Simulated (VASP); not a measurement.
Computed with PBE GGA, VASP's PBE PAW potentials (set 64) (plane waves; VASP).

VASP input:

**POSCAR**
```
GaAs
1
    0.0000000000     2.8621750000     2.8621750000
    2.8621750000     0.0000000000     2.8621750000
    2.8621750000     2.8621750000     0.0000000000
Ga As
1 1
Direct
  0.0000000000   0.0000000000   0.0000000000
  0.2500000000   0.2500000000   0.2500000000
```

### INCAR
```
LWAVE = .True.
NBANDS = 1243
ALGO = Exact
SYSTEM = GaAs
LCHARG = .False.
EDIFF = 1E-8   ! SCF stop (eV)
ENCUT = 500
ISMEAR = 0   ! Gaussian
LOPTICS = .True.
GGA = PE   ! PBE
NELM = 1
LREAL = .False.
LASPH = .True.   ! aspherical one-centre terms
PREC = Normal
SIGMA = 0.01   ! width (eV)
```

**KPOINTS**
```
Automatic mesh
0
Gamma
4 4 4
0 0 0
```

POTCAR, in this order: Ga_d_GW As_GW (PBE.64 set). Program: vasp_std. Read from the step before: WAVECAR.

The resulting files:

**OUTCAR**
```
 ion  position               nearest neighbor table
   1  0.000  0.000  0.000-   2 2.48   2 2.48   2 2.48   2 2.48
   2  0.250  0.250  0.250-   1 2.48   1 2.48   1 2.48   1 2.48
  LATTYP: Found a face centered cubic cell.
 ALAT       =     5.7243500000
 Subroutine PRICEL returns:
 Original cell was already a primitive cell.
 Subroutine GETGRP returns: Found 24 space group operations
The static configuration has the point symmetry T_d .
The dynamic configuration has the point symmetry T_d .
 Subroutine INISYM returns: Found 24 space group operations
 Subroutine IBZKPT returns following result:
 Found      8 irreducible k-points:

 Following reciprocal coordinates:
            Coordinates               Weight
  0.000000  0.000000  0.000000      1.000000
  0.250000  0.000000  0.000000      8.000000
  0.500000  0.000000  0.000000      4.000000
  0.250000  0.250000  0.000000      6.000000
  0.500000  0.250000  0.000000     24.000000
 -0.250000  0.250000  0.000000     12.000000
  0.500000  0.500000  0.000000      3.000000
 -0.250000  0.500000  0.250000      6.000000
   k-points           NKPTS =      8   k-points in BZ     NKDIM =      8   number of bands    NBANDS=   1243
   number of dos      NEDOS =    301   number of ions     NIONS =      2
   total plane-waves  NPLWV =  13824
   dimension x,y,z NGX =    24 NGY =   24 NGZ =   24
   dimension x,y,z NGXF=    48 NGYF=   48 NGZF=   48
   ions per type =               1   1
   PREC   = normal    normal or accurate (medium, high low for compatibility)
   ISTART =      1    job   : 0-new  1-cont  2-samecut
   ICHARG =      0    charge: 1-file 2-atom 10-const
   ISPIN  =      1    spin polarized calculation?
   LNONCOLLINEAR =      F non collinear calculations
   LSORBIT =      F    spin-orbit coupling
   INIWAV =      1    electr: 0-lowe 1-rand  2-diag
   ENCUT  =  500.0 eV  36.75 Ry    6.06 a.u.   7.38  7.38  7.38*2*pi/ulx,y,z
   NELM   =      1;   NELMIN=  2; NELMDL=  0     # of ELM steps
   EDIFF  = 0.1E-07   stopping-criterion for ELM
...
```

OSZICAR:
```
       N       E                     dE             d eps       ncg     rms          rms(c)
DIA:   1    -0.809110151828E+01   -0.80911E+01    0.00000E+00     0   0.000E+00
   1 F= -.80911015E+01 E0= -.80911015E+01  d E =-.264658E-14
 imaginary and real dielectric function
```

**OUTCAR**
```


 plasma frequency squared (from intraband transitions) (eV^2)
  --------------------------------------------------------------------------------------
       0.000      -0.000      -0.000
      -0.000       0.000       0.000
       0.000       0.000       0.000

 plasma frequency squared (from interband transitions, int dw w eps(2)(w)) (eV^2)
  --------------------------------------------------------------------------------------
     492.829       0.000       0.000      -0.000       0.000       0.000
       0.000       0.000     492.829       0.000       0.000      -0.000
       0.000      -0.000       0.000       0.000     492.829       0.000
```
(Selected blocks of OUTCAR.)

**OUTCAR**
```
 val. band max:        3.5565208569   @ k =   0.0000   0.0000   0.0000

 cond. band min:       3.7786400325   @ k =   0.0000   0.0000   0.0000



 k-point     1 :       0.0000    0.0000    0.0000
  band No.  band energies     occupation
      1     -11.2438      2.00000
      2     -11.2438      2.00000
      3     -11.2438      2.00000
      4     -11.1750      2.00000
      5     -11.1750      2.00000
      6      -8.9102      2.00000
      7       3.5565      2.00000
      8       3.5565      2.00000
      9       3.5565      2.00000
     10       3.7786      0.00000
     11       7.2413      0.00000
     12       7.2413      0.00000
     13       7.2414      0.00000
     14      11.0256      0.00000
     15      13.5394      0.00000
     16      13.5394      0.00000
     17      14.9857      0.00000
     18      14.9857      0.00000
     19      14.9857      0.00000
     20      17.9371      0.00000
     21      28.2907      0.00000
     22      28.2907      0.00000
     23      28.2907      0.00000
     24      29.1408      0.00000
     25      29.1408      0.00000
     26      29.1408      0.00000
     27      29.9652      0.00000
     28      29.9652      0.00000
     29      29.9652      0.00000
     30      30.3765      0.00000
     31      30.3765      0.00000
     32      37.6894      0.00000
     33      41.3642      0.00000
     34      41.3642      0.00000
     35      41.3642      0.00000
     36      41.5539      0.00000
     37      41.5539      0.00000
     38      42.4720      0.00000
     39      43.0027      0.00000
     40      43.0027      0.00000
     41      43.0027      0.00000
     42      43.1961      0.00000
     43      43.1961      0.00000
     44      43.1961      0.00000
     45      44.2112      0.00000
     46      44.2112      0.00000
     47      44.2112      0.00000
     48      44.9163      0.00000
     49      44.9163      0.00000
     50      44.9163      0.00000
     51      45.8328      0.00000
     52      45.8328      0.00000
...
```

This step starts from the orbitals of the step before and diagonalises the Hamiltonian once, to get the many empty bands.

The compound is GaAs in the zinc blende structure. This cell is one point of a volume scan, at 1.04 of the reference volume. The k-mesh is coarse (spacing up to 0.48 per Å, 2π included), so the numbers may not be converged in it.
